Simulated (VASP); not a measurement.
Computed with PBE GGA, VASP's PBE PAW potentials (set 64) (plane waves; VASP).

A VASP calculation is set up with these files.

### INCAR
```
# general
SYSTEM     = AsGe62
PREC       = Normal
ENCUT      = 400
LREAL      = Auto
LASPH      = .TRUE.
ISYM       = 0
NELECT     = 254.0

# electronic loop
EDIFF      = 1E-6
NELM       = 100
NELMIN     = 4
ALGO       = Fast
LMAXMIX    = 4

# smearing
ISMEAR     = 0
SIGMA      = 0.05

# functional
GGA        = PE

# spin
ISPIN      = 2
MAGMOM     = 63*0.0317
NUPDOWN    = 2

# output
LWAVE      = .FALSE.
LCHARG     = .FALSE.
LORBIT     = 11

# other
LHYPERFINE = .TRUE.
```

File KPOINTS:
```
K-points
0
G
  1 1 1
0 0 0
```

**POSCAR**
```
AsGe62
1
   11.5673955216     0.0000000000     0.0000000000
    0.0000000000    11.5673955216     0.0000000000
    0.0000000000     0.0000000000    11.5673955216
Ge As
62 1
Direct
  0.4976366913   0.0014427517   0.0014657045
  0.6263928535   0.1257834632   0.1259145249
  0.7505391128   0.2494230213   0.9998132592
  0.8738669162   0.3737494117   0.1261078912
  0.7507641683   0.9995760518   0.2492613924
  0.8740784719   0.1258011237   0.3736732391
  0.0008416528   0.9990366435   0.9990162210
  0.1257187648   0.1242158699   0.1242462001
  0.2508927232   0.2490839781   0.0010420617
  0.3793311596   0.3742317061   0.1276098980
  0.5007964281   0.4989716981   0.0002388535
  0.6253554306   0.6206869721   0.1275970743
  0.7507086533   0.7488052005   0.0011011780
  0.8758230252   0.8739466008   0.1241508702
  0.2508350082   0.0010108409   0.2493297092
  0.3791921097   0.1274344724   0.3745359743
  0.5106222646   0.2568883334   0.2571351065
  0.7426556123   0.4893269130   0.2572714712
  0.8722428835   0.6207205639   0.3745492384
  0.5007373516   0.9999542409   0.4991044593
  0.6253329307   0.1272984792   0.6207338270
  0.7426735988   0.2568463591   0.4893485598
  0.8722093588   0.3741840384   0.6205576828
  0.7505798506   0.0010019898   0.7491198457
  0.8756160752   0.1242624434   0.8741745943
  0.9985514532   0.5023325437   0.0014708871
  0.1267601471   0.6235257845   0.1263180500
  0.2490620926   0.7509196424   0.0016594557
  0.3762808084   0.8733735913   0.1263104371
  0.0001608255   0.2493504385   0.2493842272
  0.1259038483   0.3733956620   0.3734502057
  0.2519452548   0.4988155233   0.2519996978
  0.3751955402   0.6247455105   0.3779536750
  0.5009757983   0.7482519766   0.2519783752
  0.6266263631   0.8741499528   0.3733031889
  0.9985422308   0.0014585904   0.5023994711
  0.1267675728   0.1262601533   0.6236700516
  0.2518849613   0.2519839613   0.4989939793
  0.3752933483   0.3780277915   0.6247464296
  0.6220451258   0.6248448266   0.6249093527
  0.7479673209   0.7482840237   0.4990405975
  0.8736987197   0.8733626727   0.6237291636
  0.2491266508   0.0014753153   0.7509206366
  0.3763463963   0.1262584816   0.8732703154
  0.5010152962   0.2519116625   0.7480868809
  0.6265206635   0.3733920134   0.8740614120
  0.7480234048   0.4988417262   0.7481035652
  0.8737567557   0.6235112761   0.8732472376
  0.9989322789   0.7488252675   0.2492906750
  0.1241058762   0.8756911610   0.3754483651
  0.9995533482   0.4989657803   0.4990440356
  0.1227474886   0.6249865239   0.6251429058
  0.2480657849   0.7516569657   0.5034349326
  0.3747319839   0.8768563209   0.6252285369
  0.9989107156   0.2491013703   0.7489548192
  0.1241355137   0.3753629189   0.8758133484
  0.2481565163   0.5033465666   0.7517861906
  0.3747173968   0.6251197717   0.8771656240
  0.4965717543   0.7517438799   0.7518934614
  0.6245943652   0.8756949183   0.8759396884
  0.9984247409   0.7508427470   0.7508700361
  0.1260551124   0.8738784925   0.8739460614
  0.5040524500   0.4961180278   0.4959681903
```

POTCAR, in this order: Ge As (PBE.64 set). Program: vasp_gam. Read from the step before: WAVECAR.

The cell is charged, with a uniform compensating background. NUPDOWN holds it in a triplet, which needn't be the ground state.  The supercell is sampled at Γ alone, which is coarse: total energies, pressure and levels can be off, energies of defects by several tenths of an eV.

Task: What does the run give for the energy per atom (σ→0) and pressure?

Result: 
```yaml
energy per atom (σ→0): -4.308 eV/atom
pressure: 2.29 GPa
```

OSZICAR:
```
       N       E                     dE             d eps       ncg     rms          rms(c)
DAV:   1    -0.271405827389E+03   -0.27141E+03   -0.33103E-05   848   0.142E-02    0.524E-03
RMM:   2    -0.271405822820E+03    0.45689E-05   -0.13045E-05   645   0.567E-03    0.206E-03
RMM:   3    -0.271405822559E+03    0.26081E-06   -0.79482E-06   587   0.316E-03    0.117E-03
RMM:   4    -0.271405822640E+03   -0.80790E-07   -0.90316E-07   396   0.141E-03
   1 F= -.27140582E+03 E0= -.27138988E+03  d E =-.318871E-01  mag=     2.0000
```

The cell is a supercell with a defect, built from Ge (diamond): As_Ge-vac_Ge, charge -1.
